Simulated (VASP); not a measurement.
Calculation: PBE GGA, VASP's PBE PAW potentials (set 64) (plane waves; VASP 6.6.1).

A VASP calculation is set up with these files.

**POSCAR**
```
Ga35N36Si
1
    4.8683178924    -8.4321738171     0.0000000000
    4.8683178924     8.4321738171     0.0000000000
    0.0000000000     0.0000000000    10.5562839808
Ga N Si
35 36 1
Direct
  0.2222220000   0.1111110000   0.2500000000
  0.1111110000   0.2222220000   0.0000000000
  0.2222220000   0.1111110000   0.7500000000
  0.1075820000   0.2211740000   0.4992540000
  0.2161800000   0.4414330000   0.2457970000
  0.1111110000   0.5555560000   0.0000000000
  0.2260990000   0.4435850000   0.7485860000
  0.1102450000   0.5540330000   0.5045960000
  0.2222220000   0.7777780000   0.2500000000
  0.1111110000   0.8888890000   0.0000000000
  0.2222220000   0.7777780000   0.7500000000
  0.1111110000   0.8888890000   0.5000000000
  0.5555560000   0.1111110000   0.2500000000
  0.4444440000   0.2222220000   0.0000000000
  0.5555560000   0.1111110000   0.7500000000
  0.4461440000   0.2185300000   0.4976840000
  0.5575120000   0.4476160000   0.2539430000
  0.4444440000   0.5555560000   0.0000000000
  0.5498240000   0.4400290000   0.7534860000
  0.5602940000   0.7819460000   0.2489580000
  0.4444440000   0.8888890000   0.0000000000
  0.5493940000   0.7740510000   0.7528080000
  0.4446970000   0.8860930000   0.4977150000
  0.8888890000   0.1111110000   0.2500000000
  0.7777780000   0.2222220000   0.0000000000
  0.8888890000   0.1111110000   0.7500000000
  0.7777780000   0.2222220000   0.5000000000
  0.8888890000   0.4444440000   0.2500000000
  0.7777780000   0.5555560000   0.0000000000
  0.8888890000   0.4444440000   0.7500000000
  0.7758290000   0.5530480000   0.4974090000
  0.8888890000   0.7777780000   0.2500000000
  0.7777780000   0.8888890000   0.0000000000
  0.8888890000   0.7777780000   0.7500000000
  0.7772860000   0.8904000000   0.5000870000
  0.2222220000   0.1111110000   0.4385000000
  0.1111110000   0.2222220000   0.1885000000
  0.2222220000   0.1111110000   0.9385000000
  0.1111110000   0.2222220000   0.6885000000
  0.2230530000   0.4445900000   0.4340300000
  0.1111110000   0.5555560000   0.1885000000
  0.2222220000   0.4444440000   0.9385000000
  0.1111110000   0.5555560000   0.6885000000
  0.2222220000   0.7777780000   0.4385000000
  0.1111110000   0.8888890000   0.1885000000
  0.2222220000   0.7777780000   0.9385000000
  0.1111110000   0.8888890000   0.6885000000
  0.5555560000   0.1111110000   0.4385000000
  0.4444440000   0.2222220000   0.1885000000
  0.5555560000   0.1111110000   0.9385000000
  0.4444440000   0.2222220000   0.6885000000
  0.5519610000   0.4441200000   0.4357410000
  0.4444440000   0.5555560000   0.1885000000
  0.5555560000   0.4444440000   0.9385000000
  0.4470490000   0.5578830000   0.6904340000
  0.5553230000   0.7724720000   0.4391340000
  0.4444440000   0.8888890000   0.1885000000
  0.5555560000   0.7777780000   0.9385000000
  0.4444440000   0.8888890000   0.6885000000
  0.8888890000   0.1111110000   0.4385000000
  0.7777780000   0.2222220000   0.1885000000
  0.8888890000   0.1111110000   0.9385000000
  0.7777780000   0.2222220000   0.6885000000
  0.8888890000   0.4444440000   0.4385000000
  0.7777780000   0.5555560000   0.1885000000
  0.8888890000   0.4444440000   0.9385000000
  0.7777780000   0.5555560000   0.6885000000
  0.8888890000   0.7777780000   0.4385000000
  0.7777780000   0.8888890000   0.1885000000
  0.8888890000   0.7777780000   0.9385000000
  0.7777780000   0.8888890000   0.6885000000
  0.4397140000   0.5552520000   0.4992920000
```

**INCAR**
```
LMAXMIX = 4   # l cut-off of mixed one-centre charges
SYSTEM = Ga35N36Si
ISIF = 2
ISMEAR = 0   # Gaussian
LWAVE = .TRUE.
NELM = 100   # most electronic steps
EDIFF = 1E-5   # SCF stop (eV)
PREC = Normal
NSW = 60   # most ionic steps
SIGMA = 0.05   # width (eV)
NELMIN = 4
LCHARG = .FALSE.
ENCUT = 400   # plane-wave cut-off (eV)
LREAL = Auto
EDIFFG = -0.03   # ionic stop
LASPH = .TRUE.
IBRION = 2
ISYM = 0
NELECT = 292.0
ALGO = Fast
GGA = PE
```

**KPOINTS**
```
Automatic mesh
0
Gamma
1 1 1
0 0 0
```

POTCAR, in this order: Ga N Si (PBE.64 set). Program: vasp_gam.

Q: What will the output report for the number of irreducible k-points (NKPTS), largest plane-wave count, FFT grid (NGX, NGY, NGZ)?

A: 
```yaml
number of irreducible k-points (NKPTS): 1
largest_plane_wave_count: 7908
FFT grid (NGX, NGY, NGZ): 48 × 48 × 54
```

The cell is a supercell with a defect, built from GaN (wurtzite): Si_Ga, charge -3. The run is not spin-polarised, so no state with unpaired spins was tried.
